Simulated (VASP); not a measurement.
All values below come from LDA (Ceperley-Alder, Perdew-Zunger), VASP's LDA PAW potentials (set 64) (plane waves; VASP).

VASP input:

File KPOINTS:
```
Automatic
0
G
  4 6 6
0 0 0
```

### INCAR
```
EDIFF=1E-6   # SCF stop (eV)
EDIFFG=-0.01   # ionic stop
LMAXMIX=4
LATTICE_CONSTRAINTS=.FALSE. .FALSE. .TRUE.
IBRION=2   # conjugate gradients
LCHARG=F
NSW=30
ENCUT=500
LWAVE=F
ALGO=Normal
SYSTEM=InP
ISMEAR=0   # Gaussian
NELM=100   # most electronic steps
LREAL=F
SIGMA=0.05
PREC=Accurate
ISIF=3   # ions, shape and volume
LASPH=T   # aspherical one-centre terms
```

POSCAR:
```
InP
1
    5.7548051155     0.0000000000     0.0000000000
    0.0000000000     4.1255085331     0.0000000000
    0.0000000000     0.0000000000     4.1420105672
In P
2 2
Direct
  0.0000000000   0.0000000000   0.0000000000
  0.5000000000   0.5000000000   0.5000000000
  0.2500000000   0.0000000000   0.5000000000
  0.7500000000   0.5000000000   0.0000000000
```

POTCAR, in this order: In_d P (LDA.64 set). Program: vasp_std.

Output

File OSZICAR:
```
       N       E                     dE             d eps       ncg     rms          rms(c)
DAV:   1     0.294259421730E+03    0.29426E+03   -0.16612E+04  2112   0.183E+03
DAV:   2     0.102019046090E+02   -0.28406E+03   -0.27918E+03  2136   0.422E+02
DAV:   3    -0.190093899873E+02   -0.29211E+02   -0.28950E+02  2630   0.153E+02
DAV:   4    -0.201688642614E+02   -0.11595E+01   -0.11570E+01  2560   0.321E+01
DAV:   5    -0.202323121398E+02   -0.63448E-01   -0.63440E-01  3292   0.663E+00    0.862E+00
DAV:   6    -0.194266801235E+02    0.80563E+00   -0.17666E+00  2892   0.189E+01    0.495E+00
DAV:   7    -0.193486124358E+02    0.78068E-01   -0.62924E-01  3282   0.513E+00    0.161E+00
DAV:   8    -0.193365996256E+02    0.12013E-01   -0.80416E-02  3210   0.341E+00    0.697E-01
DAV:   9    -0.193357582797E+02    0.84135E-03   -0.14609E-02  2910   0.194E+00    0.234E-01
DAV:  10    -0.193353148654E+02    0.44341E-03   -0.17655E-03  3306   0.625E-01    0.112E-01
DAV:  11    -0.193353249889E+02   -0.10123E-04   -0.40205E-04  3318   0.179E-01    0.120E-01
DAV:  12    -0.193353218688E+02    0.31200E-05   -0.59924E-05  2722   0.535E-02    0.276E-02
DAV:  13    -0.193353210853E+02    0.78348E-06   -0.44082E-06  2114   0.211E-02
   1 F= -.19335321E+02 E0= -.19335321E+02  d E =-.193353E+02
       N       E                     dE             d eps       ncg     rms          rms(c)
DAV:   1    -0.193353031447E+02    0.18724E-04   -0.33551E-02  2484   0.118E+00    0.856E-02
DAV:   2    -0.193354557310E+02   -0.15259E-03   -0.17081E-03  3020   0.373E-01    0.287E-02
DAV:   3    -0.193354488275E+02    0.69035E-05   -0.40143E-05  2964   0.748E-02    0.210E-02
DAV:   4    -0.193354455146E+02    0.33129E-05   -0.11111E-05  2860   0.511E-02    0.847E-03
DAV:   5    -0.193354455119E+02    0.27258E-08   -0.13644E-06  1274   0.114E-02
   2 F= -.19335446E+02 E0= -.19335446E+02  d E =-.124427E-03
       N       E                     dE             d eps       ncg     rms          rms(c)
DAV:   1    -0.193354451207E+02    0.39396E-06   -0.29299E-04  2454   0.108E-01    0.848E-03
DAV:   2    -0.193354464368E+02   -0.13162E-05   -0.14588E-05  2906   0.350E-02    0.285E-03
DAV:   3    -0.193354463584E+02    0.78416E-07   -0.21037E-07  1182   0.738E-03
   3 F= -.19335446E+02 E0= -.19335446E+02  d E =-.125273E-03
       N       E                     dE             d eps       ncg     rms          rms(c)
DAV:   1    -0.193356437319E+02   -0.19730E-03   -0.66448E-03  2578   0.115E+00    0.863E-02
DAV:   2    -0.193355080135E+02    0.13572E-03   -0.51658E-04  2696   0.385E-01    0.354E-02
DAV:   3    -0.193354742064E+02    0.33807E-04   -0.11220E-04  3006   0.171E-01    0.156E-02
DAV:   4    -0.193354729443E+02    0.12621E-05   -0.13582E-05  2688   0.360E-02    0.760E-03
DAV:   5    -0.193354724075E+02    0.53688E-06   -0.49891E-07  1146   0.155E-02
   4 F= -.19335472E+02 E0= -.19335472E+02  d E =-.260490E-04
```

File OUTCAR:
```
------------------------ aborting loop because EDIFF is reached ----------------------------------------
  FORCE on cell =-STRESS in cart. coord.  units (eV):
  Direction    XX          YY          ZZ          XY          YZ          ZX
  --------------------------------------------------------------------------------------
  Total        0.4888542      0.2584039      0.0201170      0.0000000      0.0000000      0.0000000
  in kB        7.9618597      4.2085662      0.3276406      0.0000000      0.0000000      0.0000000
  external PRESSURE =       4.1660222 kB  Pullay stress =       0.0000000 kB
  volume of cell :       98.37
      direct lattice vectors                 reciprocal lattice vectors
     5.754805115  0.000000000  0.000000000     0.173767831  0.000000000  0.000000000
     0.000000000  4.125508533  0.000000000     0.000000000  0.242394360  0.000000000
     0.000000000  0.000000000  4.143499481     0.000000000  0.000000000  0.241341891
  FREE ENERGIE OF THE ION-ELECTRON SYSTEM (eV)
  ---------------------------------------------------
  free  energy   TOTEN  =       -19.3354724075 eV

  energy  without entropy=      -19.3354724075  energy(sigma->0) =      -19.33547241

 reached required accuracy - stopping structural energy minimisation
```
(Selected blocks of OUTCAR.)

CONTCAR:
```
InP
   1.00000000000000
     5.7548051155000000    0.0000000000000000    0.0000000000000000
     0.0000000000000000    4.1255085330999997    0.0000000000000000
     0.0000000000000000    0.0000000000000000    4.1434994808606342
  In              P
     2     2
Direct
     0.0003753647059869    1.0000000000000000    0.0000000000000000
     0.5003753647059869    0.5000000000000000    0.5000000000000000
     0.2496246352940131    1.0000000000000000    0.5000000000000000
     0.7496246352940131    0.5000000000000000    0.0000000000000000
```

OUTCAR:
```
 val. band max:        5.3176858891   @ k =   0.0000   0.0000   0.0000

 cond. band min:       5.9018526324   @ k =   0.0000   0.0000   0.0000


 Fermi energy:         5.5833016074

 k-point     1 :       0.0000    0.0000    0.0000
  band No.  band energies     occupation
      1      -9.1723      2.00000
      2      -8.9738      2.00000
      3      -8.9735      2.00000
      4      -8.9668      2.00000
      5      -8.8672      2.00000
      6      -8.8579      2.00000
      7      -8.8561      2.00000
      8      -8.8055      2.00000
      9      -8.8040      2.00000
     10      -8.7629      2.00000
     11      -6.4376      2.00000
     12      -3.8699      2.00000
     13      -0.6259      2.00000
     14       2.7464      2.00000
     15       2.7927      2.00000
     16       5.2296      2.00000
     17       5.2579      2.00000
     18       5.3177      2.00000
     19       5.9019      0.00000
     20       6.7642      0.00000
     21       7.2954      0.00000
     22       9.2155      0.00000

 k-point     2 :       0.2500    0.0000    0.0000
  band No.  band energies     occupation
      1      -9.1472      2.00000
      2      -9.0038      2.00000
      3      -8.9577      2.00000
      4      -8.9571      2.00000
      5      -8.8757      2.00000
      6      -8.8741      2.00000
      7      -8.8570      2.00000
      8      -8.8130      2.00000
      9      -8.7980      2.00000
     10      -8.7689      2.00000
     11      -6.1848      2.00000
     12      -4.4978      2.00000
     13       0.2374      2.00000
     14       3.0016      2.00000
     15       3.0470      2.00000
     16       3.7118      2.00000
     17       4.6686      2.00000
     18       4.7035      2.00000
     19       6.9072      0.00000
     20       7.4406      0.00000
     21       7.7142      0.00000
     22       8.5209      0.00000

 k-point     3 :       0.5000    0.0000    0.0000
  band No.  band energies     occupation
      1      -9.0810      2.00000
...
```

Unless said otherwise, spin-orbit coupling is left out, though it shifts the bands of the heavy elements here.

The compound is InP in the zinc blende structure. This bulk cell, without vacuum, stands for a (110) film held at an in-plane strain of -1 % along a and 0 % along b, while c relaxes. The strains count from a reference cell that was not exactly cubic, a numerical artefact, so measured against a cubic cell with the same b, the compression along a is somewhat larger than 1 %. Symmetry was kept, so distortions that lower it aren't found.
